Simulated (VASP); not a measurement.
OSZICAR of a VASP run on SnS₂ (1T layered):

File OSZICAR:
```
       N       E                     dE             d eps       ncg     rms          rms(c)
DAV:   1     0.218014286827E+03    0.21801E+03   -0.13187E+04   579   0.183E+03
DAV:   2     0.229006120212E+02   -0.19511E+03   -0.19219E+03   611   0.412E+02
DAV:   3    -0.812224770607E-01   -0.22982E+02   -0.22009E+02   745   0.136E+02
DAV:   4    -0.842311016343E+00   -0.76109E+00   -0.76035E+00   746   0.259E+01
DAV:   5    -0.855152432125E+00   -0.12841E-01   -0.12839E-01   808   0.352E+00    0.137E+01
DAV:   6     0.427600608296E+00    0.12828E+01   -0.15531E+01   715   0.622E+01    0.409E+00
DAV:   7     0.235057114062E+01    0.19230E+01   -0.33971E+00   621   0.214E+01    0.204E+00
DAV:   8     0.258567856134E+01    0.23511E+00   -0.11151E+00   661   0.176E+01    0.219E+00
DAV:   9     0.241930111566E+01   -0.16638E+00   -0.60236E-01   630   0.779E+00    0.111E+00
DAV:  10     0.243683045237E+01    0.17529E-01   -0.20260E-01   643   0.356E+00    0.887E-01
DAV:  11     0.243890533919E+01    0.20749E-02   -0.27186E-02   706   0.244E+00    0.347E-01
DAV:  12     0.243351877818E+01   -0.53866E-02   -0.10544E-02   641   0.135E+00    0.138E-01
DAV:  13     0.243322276120E+01   -0.29602E-03   -0.14453E-03   667   0.434E-01    0.134E-01
DAV:  14     0.243297072794E+01   -0.25203E-03   -0.20187E-04   776   0.176E-01    0.340E-02
DAV:  15     0.243298032637E+01    0.95984E-05   -0.10706E-04   645   0.958E-02    0.167E-02
DAV:  16     0.243296727505E+01   -0.13051E-04   -0.37069E-05   769   0.548E-02    0.182E-02
DAV:  17     0.243296389566E+01   -0.33794E-05   -0.64927E-06   621   0.286E-02    0.657E-03
DAV:  18     0.243296481398E+01    0.91833E-06   -0.22306E-06   697   0.163E-02
   1 F= 0.24329648E+01 E0= 0.24329648E+01  d E =0.243296E+01
```

### Question
Which electronic solver shows in the log?

### Answer
It is blocked Davidson (ALGO = Normal, or the opening steps of other solvers). The INCAR had ALGO = Normal.

### Question
Can the final energy be trusted as converged?

### Answer
Self-consistency was reached. It stopped with EDIFF = 1E-6, NELM = 100, NSW = 60 and EDIFFG = -0.02 after 1 ionic step (revTPSS meta-GGA, plane waves, VASP's PBE PAW potentials (set 64)). Without a dispersion term in the relaxation, distances and binding between the weakly bound layers, chains or molecules are unreliable, and so is what depends on them.

The compound is SnS2 in the 1T layered structure. It was relaxed first, which changed the volume by +10 %. The start is the result of an earlier pass.
